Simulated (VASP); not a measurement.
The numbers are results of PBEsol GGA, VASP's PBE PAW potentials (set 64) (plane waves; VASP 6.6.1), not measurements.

The input files of a VASP run:

File KPOINTS:
```
Automatic mesh
0
Gamma
4 5 5
0 0 0
```

INCAR:
```
! general
SYSTEM             =CdTe
PREC               =Accurate
ENCUT              =500   ! plane-wave cut-off (eV)
LREAL              =.FALSE.
LASPH              =.TRUE.

! electronic loop
EDIFF              =1E-6
NELM               =100
ALGO               =Normal
LMAXMIX            =4   ! l cut-off of mixed one-centre charges

! smearing
ISMEAR             =0   ! Gaussian
SIGMA              =0.05

! functional
GGA                =PS

! ions
IBRION             =2   ! conjugate gradients
NSW                =30   ! most ionic steps
ISIF               =3   ! ions, shape and volume
EDIFFG             =-0.01   ! ionic stop

! output
LWAVE              =.FALSE.
LCHARG             =.FALSE.

! other
LATTICE_CONSTRAINTS=.FALSE. .FALSE. .TRUE.
```

File POSCAR:
```
CdTe
1
    6.4152000000     0.0000000000     0.0000000000
    0.0000000000     4.5362314800     0.0000000000
    0.0000000000     0.0000000000     4.6539549014
Cd Te
2 2
Direct
  0.0027152371   0.0000000000   0.0000000000
  0.5027152371   0.5000000000   0.5000000000
  0.2472847629   0.0000000000   0.5000000000
  0.7472847629   0.5000000000   0.0000000000
```

POTCAR, in this order: Cd Te (PBE.64 set). Program: vasp_std.

Output of the run:

### OSZICAR
```
       N       E                     dE             d eps       ncg     rms          rms(c)
DAV:   1     0.220524180543E+03    0.22052E+03   -0.16121E+04  1188   0.138E+03
DAV:   2    -0.325798375409E+00   -0.22085E+03   -0.21616E+03  1320   0.324E+02
DAV:   3    -0.113334100444E+02   -0.11008E+02   -0.10981E+02  1398   0.742E+01
DAV:   4    -0.114712572995E+02   -0.13785E+00   -0.13781E+00  1546   0.724E+00
DAV:   5    -0.114727773856E+02   -0.15201E-02   -0.15200E-02  1424   0.762E-01    0.806E+00
DAV:   6    -0.109916473861E+02    0.48113E+00   -0.12346E+00  1272   0.122E+01    0.649E+00
DAV:   7    -0.109606206238E+02    0.31027E-01   -0.37513E-01  1248   0.344E+00    0.256E+00
DAV:   8    -0.109580458650E+02    0.25748E-02   -0.31589E-02  1362   0.207E+00    0.798E-01
DAV:   9    -0.109580664567E+02   -0.20592E-04   -0.31313E-03  1332   0.624E-01    0.232E-01
DAV:  10    -0.109579972245E+02    0.69232E-04   -0.54634E-04  1362   0.229E-01    0.786E-02
DAV:  11    -0.109580405881E+02   -0.43364E-04   -0.28974E-04  1236   0.144E-01    0.388E-02
DAV:  12    -0.109580332223E+02    0.73658E-05   -0.40468E-05  1392   0.654E-02    0.255E-02
DAV:  13    -0.109580342183E+02   -0.99602E-06   -0.17185E-05  1302   0.233E-02    0.376E-02
DAV:  14    -0.109580343897E+02   -0.17138E-06   -0.31685E-06  1090   0.123E-02
   1 F= -.10958034E+02 E0= -.10958034E+02  d E =-.109580E+02
```

**OUTCAR**
```
------------------------ aborting loop because EDIFF is reached ----------------------------------------
  FORCE on cell =-STRESS in cart. coord.  units (eV):
  Direction    XX          YY          ZZ          XY          YZ          ZX
  --------------------------------------------------------------------------------------
  Total        0.5194996      0.8451282     -0.0019495      0.0000000      0.0000000      0.0000000
  in kB        6.1456561      9.9978266     -0.0230631      0.0000000      0.0000000      0.0000000
  external PRESSURE =       5.3734732 kB  Pullay stress =       0.0000000 kB
  volume of cell :      135.43
      direct lattice vectors                 reciprocal lattice vectors
     6.415200000  0.000000000  0.000000000     0.155879786  0.000000000  0.000000000
     0.000000000  4.536231480  0.000000000     0.000000000  0.220447304  0.000000000
     0.000000000  0.000000000  4.653954901     0.000000000  0.000000000  0.214871012
  FREE ENERGIE OF THE ION-ELECTRON SYSTEM (eV)
  ---------------------------------------------------
  free  energy   TOTEN  =       -10.9580343897 eV

  energy  without entropy=      -10.9580343897  energy(sigma->0) =      -10.95803439

 reached required accuracy - stopping structural energy minimisation
```
(Selected blocks of OUTCAR.)

The compound is CdTe in the zinc blende structure. This cell stands for a coherent (110) film, as a strained bulk crystal without surfaces. Its first two axes are held at an in-plane strain of -1 % and -1 %, counted from a cubic lattice constant of 6.48 Å and not from the relaxed PBEsol one; only the third axis, along the film's normal, may relax.
